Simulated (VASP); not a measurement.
A convergence study with VASP on C (diamond): a few settings are varied, all else stays as given below, so the limit is that of these other settings. The cell's lengths are 1 % over those of the tabulated start and one atom is moved, so it is off equilibrium.

```xyz
2
Lattice="0.0000 1.8013 1.8013 1.8013 0.0000 1.8013 1.8013 1.8013 0.0000" Properties=species:S:1:pos:R:3 pbc="T T T"
C      0.0000     0.0000     0.0000
C      0.9613     0.9007     0.9007
```

Level of theory: PBE GGA, VASP's PBE PAW potentials (set 64) (plane waves; VASP 6.6.1). The last row used: 900 eV cut-off, 10×10×10 Γ-centred mesh, Gaussian smearing of 0.050 eV, potentials C_h.

Gaps are read on the run's mesh, which can miss a band edge. Energies of different potentials or hybrids have different zeros.

| setting | E (eV/atom) | pressure (GPa) | largest force (eV/Å) | gap on the mesh (eV) | plane waves |
|---|---|---|---|---|---|
| ENCUT = 300, POTCAR C | -9.1213 | -32.17 | 2.252 | 3.060 | 145 |
| ENCUT = 400, POTCAR C | -9.0599 | -13.25 | 2.103 | 3.102 | 222 |
| ENCUT = 520, POTCAR C | -9.0564 | -8.99 | 2.108 | 3.134 | 332 |
| ENCUT = 700, POTCAR C | -9.0614 | -9.83 | 2.104 | 3.136 | 531 |
| ENCUT = 900, POTCAR C | -9.0637 | -9.35 | 2.101 | 3.136 | 728 |
| ENCUT = 300, POTCAR C_s | -9.0390 | -9.17 | 2.115 | 3.150 | 145 |
| ENCUT = 400, POTCAR C_s | -9.0412 | -8.44 | 2.110 | 3.148 | 222 |
| ENCUT = 520, POTCAR C_s | ___ | ___ | ___ | 3.150 | 332 |
| ENCUT = 700, POTCAR C_s | -9.0468 | -8.10 | 2.113 | 3.150 | 531 |
| ENCUT = 900, POTCAR C_s | -9.0471 | -8.08 | 2.113 | 3.150 | 728 |
| ENCUT = 300, POTCAR C_h | -8.6255 | -113.29 | 2.739 | 2.379 | 145 |
| ENCUT = 400, POTCAR C_h | -8.6324 | -82.16 | 1.673 | 2.489 | 222 |
| ENCUT = 520, POTCAR C_h | ___ | ___ | ___ | ___ | 332 |
| ENCUT = 700, POTCAR C_h | -9.0591 | -15.51 | 2.096 | 3.138 | 531 |
| ENCUT = 900, POTCAR C_h | -9.0698 | -10.03 | 2.098 | 3.141 | 728 |

Task: What belongs in the gaps?

Result: 
- ENCUT = 520, POTCAR C_h, E (eV/atom): -8.9755
- ENCUT = 520, POTCAR C_h, pressure (GPa): -38.75
- ENCUT = 520, POTCAR C_h, largest force (eV/Å): 2.192
- ENCUT = 520, POTCAR C_h, gap on the mesh (eV): 3.096
- ENCUT = 520, POTCAR C_s, E (eV/atom): -9.0462
- ENCUT = 520, POTCAR C_s, pressure (GPa): -8.28
- ENCUT = 520, POTCAR C_s, largest force (eV/Å): 2.114

Left out are rungs that failed or repeat a setting and relaxations that didn't move; long series are thinned to 24 rows.

The compound is C in the diamond structure. The cell was not relaxed at this level, it is distorted from the ideal structure.
